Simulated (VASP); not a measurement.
All values below come from PBE GGA, VASP's PBE PAW potentials (set 64) (plane waves; VASP).

The input files of a VASP run:

**INCAR**
```
ALGO = Normal
EDIFF = 1E-8
ENCUT = 500
GGA = PE
ISMEAR = 0
LASPH = .True.
LCHARG = .False.
LREAL = .False.
LWAVE = .True.
NELM = 100
PREC = Normal
SIGMA = 0.01
SYSTEM = InN
```

### KPOINTS
```
Automatic
0
Gamma
  4 4 4
```

### POSCAR
```
InN
1.0
  0.0000000000   2.5227670000   2.5227670000
  2.5227670000   0.0000000000   2.5227670000
  2.5227670000   2.5227670000   0.0000000000
In N
1 1
Direct
  0.0000000000   0.0000000000   0.0000000000
  0.2500000000   0.2500000000   0.2500000000
```

POTCAR, in this order: In_d_GW N_GW_new (PBE.64 set). Program: vasp_std.

Unless said otherwise, spin-orbit coupling is left out, though it shifts the bands of the heavy elements here.

### Question
Estimate the energy per atom (σ→0), band gap (on the k-mesh).

### Answer

- energy per atom (σ→0) = -5.333 eV/atom
- band gap (on the k-mesh) = none (metal, semimetal or under 0.01 eV)

File OSZICAR:
```
...
DAV:  10    -0.106664612368E+02   -0.58714E-03   -0.35861E-03   318   0.734E-01    0.181E-01
DAV:  11    -0.106664314254E+02    0.29811E-04   -0.25499E-04   376   0.885E-01    0.499E-02
DAV:  12    -0.106664336927E+02   -0.22673E-05   -0.43243E-05   337   0.161E-01    0.610E-03
DAV:  13    -0.106664330184E+02    0.67429E-06   -0.30162E-06   345   0.309E-02    0.946E-03
DAV:  14    -0.106664331091E+02   -0.90712E-07   -0.18201E-07   372   0.107E-02    0.648E-03
DAV:  15    -0.106664331990E+02   -0.89875E-07   -0.58663E-08   345   0.874E-03    0.384E-04
DAV:  16    -0.106664332086E+02   -0.96463E-08   -0.96574E-09   154   0.640E-03
   1 F= -.10666433E+02 E0= -.10666313E+02  d E =-.241022E-03
```

The compound is InN in the zinc blende structure, a metastable form; wurtzite is the usual one. This cell is one point of a volume scan, at 1.04 of the reference volume. The k-mesh is coarse (spacing up to 0.54 per Å, 2π included), so the numbers may not be converged in it.
